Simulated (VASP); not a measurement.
Set up this calculation in VASP 6.6.1, as the native input.

```yaml
Task: single point
Functional: PBE
Potentials_or_basis: VASP PAW PBE potentials, release 64 (P, Li_sv, Tm, Rh_pv)
Cutoff: 520 eV
k_mesh: 5 × 5 × 5
Occupations: fermi-dirac, width 0.1 eV
Spin: collinear spin, typed start
Starting_moments: "[0.0, 0.0, 0.0, 0.0, 0.0, 0.0, 0.0, 2.0, 2.0, 1.0] μB"
Dipole_correction: no
Further_INCAR_settings: ALGO = Normal; EDIFF = 1e-06; NBANDS = 62
```

The structure of LiTm2P6Rh lies in POSCAR:

```
LiTm2P6Rh
1.0
    0.0000000000      4.4001112900      4.4001112900
    4.4001112900      0.0000000000      4.4001112900
    4.4001112900      4.4001112900      0.0000000000
P Li Tm Rh
6 1 2 1
Direct
    0.7670000000      0.2330000000      0.2330000000
    0.2330000000      0.7670000000      0.2330000000
    0.2330000000      0.7670000000      0.7670000000
    0.7670000000      0.2330000000      0.7670000000
    0.2330000000      0.2330000000      0.7670000000
    0.7670000000      0.7670000000      0.2330000000
    0.5000000000      0.5000000000      0.5000000000
    0.2500000000      0.2500000000      0.2500000000
    0.7500000000      0.7500000000      0.7500000000
    0.0000000000      0.0000000000      0.0000000000
```

The cell was built by a generator and needn't be a form met in nature.

These files were run (other wordings do the same):

INCAR

```
PREC = Accurate
ENCUT = 520
EDIFF = 1E-6
ISMEAR = -1
SIGMA = 0.1
LREAL = False
LASPH = True
NELM = 150
ALGO = Normal
ISIF = 2
LWAVE = False
LCHARG = False
ISPIN = 2
MAGMOM = 0 0 0 0 0 0 0 2 2 1
LORBIT = 11
LMAXMIX = 6
GGA = PE
NBANDS = 62
```

KPOINTS

```
regular mesh
0
Gamma
  5 5 5
```

Potentials or basis: VASP PAW PBE potentials, release 64 (P, Li_sv, Tm, Rh_pv).

Launch:

```sh
$ cat potpaw_PBE.64/P/POTCAR potpaw_PBE.64/Li_sv/POTCAR potpaw_PBE.64/Tm/POTCAR potpaw_PBE.64/Rh_pv/POTCAR > POTCAR
$ mpirun -np 1 vasp_std > vasp.out
```

It gave:

```
Largest force                                         : 6.437 eV/Å
Band gap on the k mesh                                : none (metal or under the smearing width)
Net moment                                            : 2.64 μB per cell
Site moments                                          : P -0.00; Li -0.00; Tm +1.31; Rh +0.00 μB
Valence electrons inside the program's atomic spheres : P 2.51; Li 2.12; Tm 20.93; Rh 15.31
```

Caveat: the magnetic or orbital state may not be the lowest; spin-orbit coupling is left out, which moves the levels of the heavy elements; without U or exact exchange the f levels are misplaced, which can close gaps and shift moments and volumes; forces of over 1 eV/Å show positions far from the minimum, so gaps and moduli don't describe the material at rest.

It took 21 min on 1 thread of Intel(R) Xeon(R) Platinum 8488C (Sapphire Rapids), on a shared host, peak memory 0.51 GiB.
